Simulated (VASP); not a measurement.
# ZrPbO3 (Pm-3m) in VASP: single point with PBEsol

Aim: the single point of ZrPbO3 with PBEsol.

Program: VASP 6.6.1. These are calculated values, not measurements. Logs are shortened: lines on timing, memory, paths and dates and some standing lists are left out, and cuts for length are marked.

## Step 1: The cell of the first run

It takes space group Pm-3m (No. 221, cubic). Conventional cell: a = 4.150 Å, b = 4.150 Å, c = 4.150 Å, α = 90.00°, β = 90.00°, γ = 90.00°. Within 3.9 Å of Pb (site symmetry m-3m) lie 12 O at 2.93 Å and 8 Zr at 3.59 Å. Zr (site symmetry m-3m) has 6 O at 2.08 Å within 2.7 Å. Within 2.7 Å of O (site symmetry 4/mmm) lie 2 Zr at 2.08 Å.

## Step 2: Single point, PBEsol

Input file INCAR:

```
PREC = Accurate
ENCUT = 600
EDIFF = 1E-6
ISMEAR = 0
SIGMA = 0.02
LREAL = F
LASPH = T
NELM = 120
ALGO = Normal
ISIF = 2
LWAVE = F
LCHARG = T
GGA = PS
LELF = T
LVHAR = T
NBANDS = 30
GGA_COMPAT = F
```

Input file KPOINTS:

```
regular mesh
0
Gamma
  8 8 8
```

Input file POSCAR:

```
ZrPbO3
1.0
    4.1500000000      0.0000000000      0.0000000000
    0.0000000000      4.1500000000      0.0000000000
    0.0000000000      0.0000000000      4.1500000000
Pb Zr O
1 1 3
Direct
    0.0000000000      0.0000000000      0.0000000000
    0.5000000000      0.5000000000      0.5000000000
    0.5000000000      0.5000000000      0.0000000000
    0.0000000000      0.5000000000      0.5000000000
    0.5000000000      0.0000000000      0.5000000000
```

Potentials or basis: VASP PAW PBE potentials, release 64 (Pb_d, Zr_sv, O).

Command:

```
> cat potpaw_PBE.64/Pb_d/POTCAR potpaw_PBE.64/Zr_sv/POTCAR potpaw_PBE.64/O/POTCAR > POTCAR
> mpirun -np 1 vasp_std > vasp.out
```

OUTCAR:

```text
PREC = Accurate
   ENCUT = 600
   EDIFF = 1E-6
   ISMEAR = 0
   LREAL = F
   LASPH = T
   NELM = 120
   ISIF = 2
   GGA = PS

 ion  position               nearest neighbor table
   1  0.000  0.000  0.000-   3 2.93   4 2.93   5 2.93   4 2.93   5 2.93   3 2.93   4 2.93   4 2.93
                             3 2.93   5 2.93   5 2.93   3 2.93   2 3.59   2 3.59   2 3.59   2 3.59
   2  0.500  0.500  0.500-   3 2.08   4 2.08   5 2.08   3 2.08   5 2.08   4 2.08   1 3.59   1 3.59
                             1 3.59   1 3.59   1 3.59   1 3.59   1 3.59   1 3.59
   3  0.500  0.500  0.000-   2 2.08   2 2.08   1 2.93   1 2.93   1 2.93   1 2.93
   4  0.000  0.500  0.500-   2 2.08   2 2.08   1 2.93   1 2.93   1 2.93   1 2.93
   5  0.500  0.000  0.500-   2 2.08   2 2.08   1 2.93   1 2.93   1 2.93   1 2.93

  LATTYP: Found a simple cubic cell.
 ALAT       =     4.1500000000

  Lattice vectors:

 A1 = (   4.1500000000,   0.0000000000,   0.0000000000)
 A2 = (   0.0000000000,   4.1500000000,   0.0000000000)
 A3 = (   0.0000000000,   0.0000000000,   4.1500000000)

Analysis of symmetry for initial positions (statically):
=====================================================================
 Subroutine PRICEL returns:
 Original cell was already a primitive cell.

 Routine SETGRP: Setting up the symmetry group for a
 simple cubic supercell.

 Subroutine GETGRP returns: Found 48 space group operations
 (whereof 48 operations were pure point group operations)
 out of a pool of 48 trial point group operations.

The static configuration has the point symmetry O_h .

Analysis of symmetry for dynamics (positions and initial velocities):
=====================================================================
 Subroutine PRICEL returns:
 Original cell was already a primitive cell.

 Routine SETGRP: Setting up the symmetry group for a
 simple cubic supercell.

 Subroutine GETGRP returns: Found 48 space group operations
 (whereof 48 operations were pure point group operations)
 out of a pool of 48 trial point group operations.

The dynamic configuration has the point symmetry O_h .

 Subroutine INISYM returns: Found 48 space group operations
 (whereof 48 operations are pure point group operations),
 and found     1 'primitive' translations

----------------------------------------------------------------------------------------

                                     Primitive cell

  volume of cell :      71.4734

  direct lattice vectors                    reciprocal lattice vectors
     4.150000000  0.000000000  0.000000000     0.240963855  0.000000000  0.000000000
     0.000000000  4.150000000  0.000000000     0.000000000  0.240963855  0.000000000
     0.000000000  0.000000000  4.150000000     0.000000000  0.000000000  0.240963855

  length of vectors
     4.150000000  4.150000000  4.150000000     0.240963855  0.240963855  0.240963855

  position of ions in fractional coordinates (direct lattice)
     0.000000000  0.000000000  0.000000000
     0.500000000  0.500000000  0.500000000
     0.500000000  0.500000000  0.000000000
     0.000000000  0.500000000  0.500000000
     0.500000000  0.000000000  0.500000000

  ion indices of the primitive-cell ions
   primitive index   ion index
                 1           1
                 2           2
                 3           3
                 4           4
                 5           5

----------------------------------------------------------------------------------------

 KPOINTS: regular mesh

Automatic generation of k-mesh.
 Grid dimensions read from file:
 generate k-points for:    8    8    8

 Generating k-lattice:

  Cartesian coordinates                     Fractional coordinates (reciprocal lattice)
     0.030120482  0.000000000  0.000000000     0.125000000  0.000000000  0.000000000
     0.000000000  0.030120482  0.000000000     0.000000000  0.125000000  0.000000000
     0.000000000  0.000000000  0.030120482     0.000000000  0.000000000  0.125000000

  Length of vectors
     0.030120482  0.030120482  0.030120482

  Shift w.r.t. Gamma in fractional coordinates (k-lattice)
     0.000000000  0.000000000  0.000000000

 Subroutine IBZKPT returns following result:
 ===========================================

 Found     35 irreducible k-points:

 Following reciprocal coordinates:
            Coordinates               Weight
  0.000000  0.000000  0.000000      1.000000
  0.125000  0.000000  0.000000      6.000000
  0.250000  0.000000  0.000000      6.000000
  0.375000  0.000000  0.000000      6.000000
  0.500000  0.000000  0.000000      3.000000
  0.125000  0.125000  0.000000     12.000000
[... 16 lines left out ...]
  0.375000  0.375000  0.125000     24.000000
  0.500000  0.375000  0.125000     24.000000
 [... further k-points ...]
   k-points           NKPTS =     35   k-points in BZ     NKDIM =     35   number of bands    NBANDS=     30
   number of dos      NEDOS =    301   number of ions     NIONS =      5
   total plane-waves  NPLWV =  46656
   dimension x,y,z NGX =    36 NGY =   36 NGZ =   36
   dimension x,y,z NGXF=    72 NGYF=   72 NGZF=   72
   ions per type =               1   1   3
   NGX,Y,Z   is equivalent  to a cutoff of  14.42, 14.42, 14.42 a.u.
   NGXF,Y,Z  is equivalent  to a cutoff of  28.84, 28.84, 28.84 a.u.
 SYSTEM =  unknown system
   PREC   = accura    normal or accurate (medium, high low for compatibility)
   ISTART =      0    job   : 0-new  1-cont  2-samecut
   ICHARG =      2    charge: 1-file 2-atom 10-const
   ISPIN  =      1    spin polarized calculation?
   LNONCOLLINEAR =      F non collinear calculations
   LSORBIT =      F    spin-orbit coupling
   LASPH  =      T    aspherical Exc in radial PAW
   ENCUT  =  600.0 eV  44.10 Ry    6.64 a.u.   8.29  8.29  8.29*2*pi/ulx,y,z
   NELM   =    120;   NELMIN=  2; NELMDL= -5     # of ELM steps
   EDIFF  = 0.1E-05   stopping-criterion for ELM
   LREAL  =      F    real-space projection
   EDIFFG = 0.1E-04   stopping-criterion for IOM
   NSW    =      0    number of steps for IOM
   IBRION =     -1    ionic relax: 0-MD 1-quasi-New 2-CG
   NFREE  =      0    steps in history (QN), initial steepest desc. (CG)
   ISIF   =      2    stress and relaxation
   ISYM   =      2    0-nonsym 1-usesym 2-fastsym
   POTIM  = 0.5000    time-step for ionic-motion
   TEBEG  =    0.0;   TEEND  =   0.0 temperature during run
   PSTRESS=    0.0 pullay stress
   NELECT =      44.0000    total number of electrons
   NUPDOWN=      -1.0000    fix difference up-down
   EMIN   =  10.00;   EMAX   =-10.00  energy-range for DOS
   EFERMI =   0.00;   METHOD = LEGACY
   ISMEAR =     0;   SIGMA  =   0.02  broadening in eV -4-tet -1-fermi 0-gaus
   EFERMI_NEDOS =   21; number of points for ismear=-14 and -15
   IALGO  =     38    algorithm
   IMIX   =      4    mixing-type and parameters
     AMIX     =   0.40;   BMIX     =  1.00
     AMIX_MAG =   1.60;   BMIX_MAG =  1.00
  volume/ion in A,a.u.               =      14.29        96.47
  Fermi-wavevector in a.u.,A,eV,Ry     =   1.392657  2.631741 26.388427  1.939495
  Thomas-Fermi vector in A             =   2.516379
   LORBIT       =      0    0 simple, 1 ext, 2 COOP (PROOUT), +10 PAW based schemes
   GGA     = PS    functional components
   LHFCALC =     F    Hartree Fock is set to
   AEXX    =    0.0000 exact exchange contribution
   IVDW    =     0    specifies the selected vdW correction
   LEPSILON=     F    determine dielectric tensor
   LRPA    =     F    only Hartree local field effects (RPA)
 non-spin polarized calculation
 Gauss-broadening in eV      SIGMA  =   0.02
  energy-cutoff  :      600.00
  volume of cell :       71.47
 maximum number of plane-waves:      2409
 NGX is ok and might be reduce to    36
   NGX = 17   NGY = 17   NGZ = 17

 number of electron      43.9999994 magnetization

 Free energy of the ion-electron system (eV)
  ---------------------------------------------------
  ext. energy  EPLUGINS =         0.00000000
  ---------------------------------------------------
  free energy    TOTEN  =       -41.10146007 eV

  energy without entropy =      -41.10146007  energy(sigma->0) =      -41.10146007

 E-fermi :   5.5190     XC(G=0): -11.2469

 val. band max:        5.3418322005   @ k =   0.5000   0.5000   0.0000
 cond. band min:       7.6532405255   @ k =   0.5000   0.0000   0.0000
 fundamental gap:      2.3114083250
 Fermi energy:         5.5190402667

 k-point     1 :       0.0000    0.0000    0.0000
  band No.  band energies     occupation
      1     -41.4397      2.00000
      2     -19.6734      2.00000
      3     -19.6734      2.00000
      4     -19.6734      2.00000
      5     -11.3753      2.00000
      6     -10.9664      2.00000
[... 22 lines left out ...]
     29      12.9333      0.00000
     30      12.9333      0.00000

 k-point     2 :       0.1250    0.0000    0.0000
  band No.  band energies     occupation
      1     -41.4391      2.00000
      2     -19.7185      2.00000
      3     -19.6724      2.00000
      4     -19.6724      2.00000
      5     -11.3055      2.00000
      6     -10.9434      2.00000
[... 22 lines left out ...]
     29      12.9606      0.00000
     30      13.5011      0.00000

 k-point     3 :       0.2500    0.0000    0.0000
  band No.  band energies     occupation
      1     -41.4377      2.00000
      2     -19.8236      2.00000
      3     -19.6700      2.00000
      4     -19.6700      2.00000
      5     -11.1918      2.00000
      6     -10.8806      2.00000
[... 22 lines left out ...]
     29      13.0124      0.00000
     30      14.5608      0.00000

 k-point     4 :       0.3750    0.0000    0.0000
  band No.  band energies     occupation
      1     -41.4363      2.00000
      2     -19.9240      2.00000
      3     -19.6675      2.00000
      4     -19.6675      2.00000
      5     -11.1140      2.00000
      6     -10.8012      2.00000
[... 616 lines left out ...]
     29      14.3833      0.00000
     30      16.5797      0.00000

 k-point    23 :       0.3750    0.3750    0.1250
  band No.  band energies     occupation
      1     -41.4323      2.00000
      2     -19.9144      2.00000
      3     -19.9130      2.00000
      4     -19.7053      2.00000
      5     -10.9902      2.00000
      6     -10.3918      2.00000
[... 22 lines left out ...]
     29      14.5307      0.00000
     30      17.1394      0.00000

 k-point    24 :       0.5000    0.3750    0.1250
  band No.  band energies     occupation
      1     -41.4317      2.00000
      2     -19.9535      2.00000
      3     -19.9122      2.00000
      4     -19.7042      2.00000
      5     -11.0102      2.00000
      6     -10.3873      2.00000
[... 22 lines left out ...]
     29      14.5127      0.00000
     30      17.2822      0.00000

 [... further k-points ...]

------------------------ aborting loop because EDIFF is reached ----------------------------------------

  FORCE on cell =-STRESS in cart. coord.  units (eV):
  Direction    XX          YY          ZZ          XY          YZ          ZX
  --------------------------------------------------------------------------------------
  -------------------------------------------------------------------------------------
  Total       -0.4296759     -0.4296759     -0.4296759      0.0000000      0.0000000     -0.0000000
  in kB       -9.6317973     -9.6317973     -9.6317973      0.0000000      0.0000000     -0.0000000
  external PRESSURE =      -9.6317973 kB  Pullay stress =       0.0000000 kB

 VOLUME and BASIS-vectors are now :
 -----------------------------------------------------------------------------
  energy-cutoff  :      600.00
  volume of cell :       71.47
      direct lattice vectors                 reciprocal lattice vectors
     4.150000000  0.000000000  0.000000000     0.240963855  0.000000000  0.000000000
     0.000000000  4.150000000  0.000000000     0.000000000  0.240963855  0.000000000
     0.000000000  0.000000000  4.150000000     0.000000000  0.000000000  0.240963855

 POSITION                                       TOTAL-FORCE (eV/Angst)
 -----------------------------------------------------------------------------------
      0.00000      0.00000      0.00000         0.000000      0.000000      0.000000
      2.07500      2.07500      2.07500         0.000000      0.000000      0.000000
      2.07500      2.07500      0.00000         0.000000      0.000000      0.000000
      0.00000      2.07500      2.07500         0.000000      0.000000      0.000000
      2.07500      0.00000      2.07500         0.000000      0.000000      0.000000
 -----------------------------------------------------------------------------------
    total drift:                                0.000000      0.000000      0.000000

  FREE ENERGIE OF THE ION-ELECTRON SYSTEM (eV)
  ---------------------------------------------------
  free  energy   TOTEN  =       -41.1014600671 eV

  energy  without entropy=      -41.1014600671  energy(sigma->0) =      -41.10146007
```

It took 1.9 min on 1 thread of Intel Xeon 8259CL, shared host; peak memory 0.23 GiB.

Results:

| Quantity | Value |
| --- | --- |
| Free energy | -41.1015 eV |
| Pressure | -1.0 GPa |
| Band gap on the k mesh | 2.31 eV (least direct gap 2.35 eV) |

Levels at points of the mesh, in eV from the valence-band top:
```
           k point  band 20  band 21  band 22  band 23  band 24  band 25
(0.00, 0.00, 0.00)    -0.40    -0.40    -0.40     3.67     3.67     3.67
(0.50, 0.00, 0.00)    -0.44    -0.44    -0.04     2.31     3.71     5.06
(0.50, 0.50, 0.00)    -1.61    -0.78     0.00     4.28     4.41     4.41
(0.50, 0.50, 0.50)    -0.03    -0.03    -0.03     5.64     5.64     5.64
```

Caveat: the PAW data sets were made with another functional, which shifts forces and pressure a little; spin-orbit coupling is left out, which moves the levels of the heavy elements. A k mesh can miss the band edges.
